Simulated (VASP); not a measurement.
Output of a VASP run:

**OSZICAR**
```
       N       E                     dE             d eps       ncg     rms          rms(c)
DAV:   1     0.325827002903E+03    0.32583E+03   -0.19148E+04  5304   0.148E+03
DAV:   2    -0.103479234995E+02   -0.33617E+03   -0.32549E+03  4948   0.408E+02
DAV:   3    -0.274115703769E+02   -0.17064E+02   -0.16498E+02  5763   0.101E+02
DAV:   4    -0.277809855487E+02   -0.36942E+00   -0.36810E+00  5332   0.145E+01
DAV:   5    -0.277885428722E+02   -0.75573E-02   -0.75556E-02  5558   0.240E+00    0.159E+01
DAV:   6    -0.286139125591E+02   -0.82537E+00   -0.28789E+01  5168   0.548E+01    0.164E+01
DAV:   7    -0.261236632449E+02    0.24902E+01   -0.11650E+01  5063   0.376E+01    0.580E+00
DAV:   8    -0.261295745282E+02   -0.59113E-02   -0.58320E-01  4949   0.433E+00    0.247E+00
DAV:   9    -0.261086049189E+02    0.20970E-01   -0.13127E-01  5148   0.345E+00    0.814E-01
DAV:  10    -0.261111086195E+02   -0.25037E-02   -0.84551E-03  5102   0.749E-01    0.540E-01
DAV:  11    -0.261116788159E+02   -0.57020E-03   -0.16490E-03  5710   0.316E-01    0.239E-01
DAV:  12    -0.261116507476E+02    0.28068E-04   -0.35039E-04  5221   0.152E-01    0.118E-01
DAV:  13    -0.261116446038E+02    0.61438E-05   -0.62669E-05  5591   0.564E-02    0.433E-02
DAV:  14    -0.261116468438E+02   -0.22400E-05   -0.66338E-06  4916   0.215E-02    0.206E-02
DAV:  15    -0.261116457958E+02    0.10480E-05   -0.16799E-06  5190   0.103E-02    0.587E-03
DAV:  16    -0.261116450274E+02    0.76842E-06   -0.14989E-07  2873   0.344E-03    0.234E-03
DAV:  17    -0.261116448839E+02    0.14346E-06   -0.33473E-08  2442   0.170E-03    0.996E-04
DAV:  18    -0.261116448922E+02   -0.83091E-08   -0.13720E-08  2432   0.106E-03
   1 F= -.27988309E+02 E0= -.27988774E+02  d E =-.279883E+02  mag=     5.3357
```

### OUTCAR
```
------------------------ aborting loop because EDIFF is reached ----------------------------------------
 Edisp (eV)   -1.87666
  FORCE on cell =-STRESS in cart. coord.  units (eV):
  Direction    XX          YY          ZZ          XY          YZ          ZX
  --------------------------------------------------------------------------------------
  Total       2.42500     2.42501     2.48396     0.00000     0.00000     0.00000
  in kB      54.33602    54.33603    55.65692     0.00000     0.00000     0.00000
  external pressure =       54.78 kB  Pullay stress =        0.00 kB
  volume of cell :       71.50
      direct lattice vectors                 reciprocal lattice vectors
     1.962027362 -3.398331150  0.000000000     0.254838444 -0.147131041  0.000000000
     1.962027362  3.398331150  0.000000000     0.254838444  0.147131041  0.000000000
     0.000000000  0.000000000  5.362096334     0.000000000  0.000000000  0.186494225
 POSITION                                       TOTAL-FORCE (eV/Angst)
 -----------------------------------------------------------------------------------
      0.00000      0.00000      2.68105        -0.000000     -0.000000      0.000000
      0.00000      0.00000      0.00000        -0.000000     -0.000000      0.000000
      1.96203      1.13278      1.34052        -0.000000     -0.000000     -0.000000
      1.96203     -1.13278      4.02157         0.000000      0.000000      0.000000
 -----------------------------------------------------------------------------------
    total drift:                                0.000000      0.000000      0.000000
  FREE ENERGIE OF THE ION-ELECTRON SYSTEM (eV)
  ---------------------------------------------------
  free  energy   TOTEN  =       -27.9883092461 eV

  energy  without entropy=      -27.9897030402  energy(sigma->0) =      -27.98877384

 total charge

# of ion       s       p       d       tot
------------------------------------------
    1        0.309   6.287   5.185  11.781
    2        0.309   6.287   5.185  11.781
    3        1.115   1.346   0.073   2.533
    4        1.115   1.346   0.073   2.533
--------------------------------------------------
tot          2.848  15.264  10.516  28.628

 magnetization (x)

# of ion       s       p       d       tot
------------------------------------------
    1        0.028   0.030   2.640   2.698
    2        0.028   0.030   2.640   2.698
    3       -0.008  -0.103   0.007  -0.105
    4       -0.008  -0.103   0.007  -0.105
--------------------------------------------------
tot          0.039  -0.145   5.293   5.187

 reached required accuracy - stopping structural energy minimisation
```
(Selected blocks of OUTCAR.)

File POSCAR:
```
MnSb
1
    1.9620273618    -3.3983311499     0.0000000000
    1.9620273618     3.3983311499     0.0000000000
    0.0000000000     0.0000000000     5.3620963342
Mn Sb
2 2
Direct
  0.0000000000   0.0000000000   0.5000000000
  0.0000000000   0.0000000000   0.0000000000
  0.3333330000   0.6666670000   0.2500000000
  0.6666670000   0.3333330000   0.7500000000
```

Question: Write an INCAR and KPOINTS that could have produced this output.

Answer: Several could match; the one computed here: the input of the run itself, PBE GGA with D3 dispersion (Becke-Johnson damping), plane waves, VASP's PBE PAW potentials (set 64).

KPOINTS:
```
Automatic mesh
0
Gamma
9 9 6
0 0 0
```

INCAR:
```
# general
SYSTEM  = MnSb
PREC    = Accurate
ENCUT   = 520
LREAL   = .FALSE.
LASPH   = .TRUE.

# electronic loop
EDIFF   = 1E-7
NELM    = 100
ALGO    = Normal
LMAXMIX = 4

# smearing
ISMEAR  = 1
SIGMA   = 0.1

# functional
GGA     = PE
IVDW    = 12

# spin
ISPIN   = 2
MAGMOM  = 2*2.9 2*-0.1

# ions
IBRION  = 2
NSW     = 30
ISIF    = 4
EDIFFG  = -0.01

# output
LWAVE   = .FALSE.
LCHARG  = .FALSE.
LORBIT  = 10
```

POTCAR, in this order: Mn_pv Sb (PBE.64 set). Program: vasp_std.

The compound is MnSb in the NiAs type structure. This cell is one point of a volume scan, at 0.94 of the reference volume.
